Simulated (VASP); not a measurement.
# TaF3 (P1) in VASP: density of states with PBE

Aim: the density of states of TaF3 with PBE.

All numbers are computed with VASP 6.6.1; they aren't measurements. Logs are shortened: lines on timing, memory, paths and dates and some standing lists are left out, and cuts for length are marked.

## Step 1: Starting point

The typed cell holds 4 atoms: a = 3.882 Å, b = 3.861 Å, c = 3.978 Å, α = 89.97°, β = 89.81°, γ = 90.97°.

The cell was built by a generator and needn't be a form met in nature.

## Step 2: Density of states, PBE

The input, POSCAR:

```
TaF3
1.0
    3.8815283600     -0.0326316300      0.0063617500
   -0.0326316300      3.8606327500      0.0011051800
    0.0063617500      0.0011051800      3.9778652400
Ta F
1 3
Direct
    0.9889930000      0.0102860000      0.0002910000
    0.5001190000      0.0050250000      0.0112410000
    0.9980050000      0.5097030000      0.9579320000
    0.0171780000      0.0081520000      0.5015460000
```

The input, INCAR.step1:

```
PREC = Accurate
ENCUT = 520
EDIFF = 1E-6
ISMEAR = -1
SIGMA = 0.0368
LREAL = False
LASPH = True
NELM = 100
ALGO = Normal
ISIF = 2
LWAVE = False
LCHARG = True
LMAXMIX = 4
GGA = PE
NBANDS = 24
```

The input, KPOINTS.step1:

```
Automatic mesh
0
Gamma
  5 5 5
  0.5 0 0.5
```

The input, INCAR.step2:

```
PREC = Accurate
ENCUT = 520
EDIFF = 1E-6
ISMEAR = -5
SIGMA = 0.0368
LREAL = False
LASPH = True
NELM = 100
ALGO = Normal
ISIF = 2
LWAVE = False
LCHARG = False
LMAXMIX = 4
GGA = PE
LORBIT = 11
NEDOS = 1001
ICHARG = 11
```

The input, KPOINTS.step2:

```
Automatic mesh
0
Gamma
  8 8 8
```

Potentials or basis: VASP PAW PBE potentials, release 64 (Ta_pv, F).

Started as:

```
> cat potpaw_PBE.64/Ta_pv/POTCAR potpaw_PBE.64/F/POTCAR > POTCAR
> cp INCAR.step1 INCAR
> cp KPOINTS.step1 KPOINTS
> mpirun -np 1 vasp_std > vasp.out
> cp INCAR.step2 INCAR
> cp KPOINTS.step2 KPOINTS
> mpirun -np 1 vasp_std > vasp.out
```

OUTCAR:

```text
PREC = Accurate
   ENCUT = 520
   EDIFF = 1E-6
   ISMEAR = -5
   LREAL = False
   LASPH = True
   NELM = 100
   ISIF = 2
   GGA = PE
   LORBIT = 11
   ICHARG = 11

 ion  position               nearest neighbor table
   1  0.989  0.010  0.000-   2 1.90   3 1.94   3 1.94   2 1.99   4 1.99   4 2.00
   2  0.500  0.005  0.011-   1 1.90   1 1.99
   3  0.998  0.510  0.958-   1 1.94   1 1.94
   4  0.017  0.008  0.502-   1 1.99   1 2.00

  LATTYP: Found a triclinic cell.
 ALAT       =     6.7385417940
 B/A-ratio  =     0.5903162141
 C/A-ratio  =     0.5729386166
 COS(alpha) =     0.0005505633
 COS(beta)  =     0.5635529589
 COS(gamma) =     0.5924956094

  Lattice vectors:

 A1 = (  -3.8552584800,  -3.8291063000,  -3.9853321700)
 A2 = (  -0.0063617500,  -0.0011051800,  -3.9778652400)
 A3 = (   0.0326316300,  -3.8606327500,  -0.0011051800)

Analysis of symmetry for initial positions (statically):
=====================================================================
 Subroutine PRICEL returns:
 Original cell was already a primitive cell.

 Routine SETGRP: Setting up the symmetry group for a
 triclinic supercell.

 Subroutine GETGRP returns: Found  1 space group operations
 (whereof  1 operations were pure point group operations)
 out of a pool of  2 trial point group operations.

The static configuration has the point symmetry C_1 .

Analysis of symmetry for dynamics (positions and initial velocities):
=====================================================================
 Subroutine PRICEL returns:
 Original cell was already a primitive cell.

 Routine SETGRP: Setting up the symmetry group for a
 triclinic supercell.

 Subroutine GETGRP returns: Found  1 space group operations
 (whereof  1 operations were pure point group operations)
 out of a pool of  2 trial point group operations.

The dynamic configuration has the point symmetry C_1 .

 Subroutine INISYM returns: Found  1 space group operations
 (whereof  1 operations are pure point group operations),
 and found     1 'primitive' translations

----------------------------------------------------------------------------------------

                                     Primitive cell

  volume of cell :      59.6045

[... 93 lines left out ...]
   NELM   =    100;   NELMIN=  2; NELMDL=  0     # of ELM steps
   EDIFF  = 0.1E-05   stopping-criterion for ELM
   LREAL  =      F    real-space projection
[... 7 lines left out ...]
   TEBEG  =    0.0;   TEEND  =   0.0 temperature during run
   PSTRESS=    0.0 pullay stress
   NELECT =      32.0000    total number of electrons
   NUPDOWN=      -1.0000    fix difference up-down
   EMIN   =  10.00;   EMAX   =-10.00  energy-range for DOS
   EFERMI =   0.00;   METHOD = LEGACY
   ISMEAR =    -5;   SIGMA  =   0.04  broadening in eV -4-tet -1-fermi 0-gaus
   EFERMI_NEDOS =   21; number of points for ismear=-14 and -15
   IALGO  =     38    algorithm
   IMIX   =      4    mixing-type and parameters
     AMIX     =   0.40;   BMIX     =  1.00
     AMIX_MAG =   1.60;   BMIX_MAG =  1.00
  volume/ion in A,a.u.               =      14.90       100.56
  Fermi-wavevector in a.u.,A,eV,Ry     =   1.330552  2.514378 24.087314  1.770368
  Thomas-Fermi vector in A             =   2.459630
   LORBIT       =     11    0 simple, 1 ext, 2 COOP (PROOUT), +10 PAW based schemes
   GGA     = PE    functional components
   LHFCALC =     F    Hartree Fock is set to
   AEXX    =    0.0000 exact exchange contribution
   IVDW    =     0    specifies the selected vdW correction
   LEPSILON=     F    determine dielectric tensor
   LRPA    =     F    only Hartree local field effects (RPA)
 non-spin polarized calculation
 Fermi weights with tetrahedron method with Bloechl corrections
  energy-cutoff  :      520.00
  volume of cell :       59.60
 maximum number of plane-waves:      1621
 NGX is ok and might be reduce to    30

 number of electron      32.0000004 magnetization

 Free energy of the ion-electron system (eV)
  ---------------------------------------------------
  ext. energy  EPLUGINS =         0.00000000
  ---------------------------------------------------
  free energy    TOTEN  =       -25.92165446 eV

  energy without entropy =      -25.92165446  energy(sigma->0) =      -25.92165446

 E-fermi :   4.9109     XC(G=0):  -9.0431

 val. band max:        4.9440502573   @ k =  -0.0000   0.3750   0.3750
 cond. band min:       4.8596521040   @ k =  -0.1250   0.1250   0.0000
 fundamental gap:     -0.0843981533
 Fermi energy:         4.9108685077

 k-point     1 :       0.0000    0.0000    0.0000
  band No.  band energies     occupation
      1     -32.2544      2.00000
      2     -32.2147      2.00000
      3     -32.1227      2.00000
      4     -24.2500      2.00000
      5     -23.9744      2.00000
      6     -23.4652      2.00000
[... 541 lines left out ...]
     19       6.8398      0.00000
     20       8.0165      0.00000

 [... further k-points ...]

------------------------ aborting loop because EDIFF is reached ----------------------------------------

  FORCE on cell =-STRESS in cart. coord.  units (eV):
  Direction    XX          YY          ZZ          XY          YZ          ZX
  --------------------------------------------------------------------------------------
  -------------------------------------------------------------------------------------
  Total       11.4404383     10.8176210      6.4408036     -0.2434961     -0.0343297     -0.0685221
  in kB      307.5204220    290.7790144    173.1296123     -6.5452046     -0.9227865     -1.8418824
  external PRESSURE =     257.1430162 kB  Pullay stress =       0.0000000 kB

 VOLUME and BASIS-vectors are now :
 -----------------------------------------------------------------------------
  energy-cutoff  :      520.00
  volume of cell :       59.60
      direct lattice vectors                 reciprocal lattice vectors
     3.881528360 -0.032631630  0.006361750     0.257649462  0.002177876 -0.000412661
    -0.032631630  3.860632750  0.001105180     0.002177876  0.259043327 -0.000075454
     0.006361750  0.001105180  3.977865240    -0.000412661 -0.000075454  0.251391801

 POSITION                                       TOTAL-FORCE (eV/Angst)
 -----------------------------------------------------------------------------------
      3.83847      0.00744      0.00746         2.071412     -0.209708     -0.137255
      1.94113      0.00309      0.04790        -1.659580      0.077825     -0.102735
      3.86325      1.93627      3.81744        -0.087673      0.097670      0.440165
      0.06960      0.03147      1.99520        -0.324158      0.034213     -0.200175
 -----------------------------------------------------------------------------------
    total drift:                               -0.007253     -0.000162      0.000072

  FREE ENERGIE OF THE ION-ELECTRON SYSTEM (eV)
  ---------------------------------------------------
  free  energy   TOTEN  =       -25.9216544596 eV

  energy  without entropy=      -25.9216544596  energy(sigma->0) =      -25.92165446

 total charge

# of ion       s       p       d       tot
------------------------------------------
    1        0.254   6.244   2.605   9.102
    2        1.741   4.422   0.000   6.163
    3        1.741   4.430   0.000   6.171
    4        1.737   4.400   0.000   6.137
--------------------------------------------------
tot          5.473  19.496   2.605  27.574
```

Wall time 3.5 min (1 thread of Intel Xeon Platinum 8488C (Sapphire Rapids), shared host); peak memory 0.37 GiB.

Results:

- Valence electrons inside the program's atomic spheres: Ta 9.10; F 6.16, 6.17, 6.14

States per cell in windows of 1 eV (zero at the Fermi level; states under -8 eV left out):
| from (eV) | total | Ta1_d | F4_p | F3_p | F2_p | Ta1_s | F4_s |
| --- | --- | --- | --- | --- | --- | --- | --- |
| -8.0 | 0.00 | 0.00 | 0.00 | 0.00 | 0.00 | 0.00 | 0.00 |
| -7.0 | 0.00 | 0.00 | 0.00 | 0.00 | 0.00 | 0.00 | 0.00 |
| -6.0 | 0.00 | 0.00 | 0.00 | 0.00 | 0.00 | 0.00 | 0.00 |
| -5.0 | 0.00 | 0.00 | 0.00 | 0.00 | 0.00 | 0.00 | 0.00 |
| -4.0 | 0.00 | 0.00 | 0.00 | 0.00 | 0.00 | 0.00 | 0.00 |
| -3.0 | 0.00 | 0.00 | 0.00 | 0.00 | 0.00 | 0.00 | 0.00 |
| -2.0 | 0.06 | 0.05 | 0.00 | 0.00 | 0.00 | 0.00 | 0.00 |
| -1.0 | 1.95 | 1.39 | 0.04 | 0.04 | 0.04 | 0.00 | 0.00 |
| 0.0 | 3.48 | 2.25 | 0.14 | 0.15 | 0.15 | 0.02 | 0.01 |
| 1.0 | 1.26 | 0.55 | 0.05 | 0.06 | 0.07 | 0.03 | 0.01 |
| 2.0 | 1.02 | 0.31 | 0.02 | 0.02 | 0.02 | 0.04 | 0.03 |
| 3.0 | 1.56 | 0.62 | 0.04 | 0.03 | 0.03 | 0.04 | 0.02 |
| 4.0 | 0.52 | 0.19 | 0.02 | 0.01 | 0.01 | 0.01 | 0.01 |
| 5.0 | 0.15 | 0.04 | 0.01 | 0.01 | 0.00 | 0.00 | 0.00 |
| 6.0 | 0.01 | 0.00 | 0.00 | 0.00 | 0.00 | 0.00 | 0.00 |
| 7.0 | 0.00 | 0.00 | 0.00 | 0.00 | 0.00 | 0.00 | 0.00 |

Caveat: tetrahedron occupations give inexact forces and stress in metals. Spin-orbit coupling is left out, which matters for the levels of Ta.
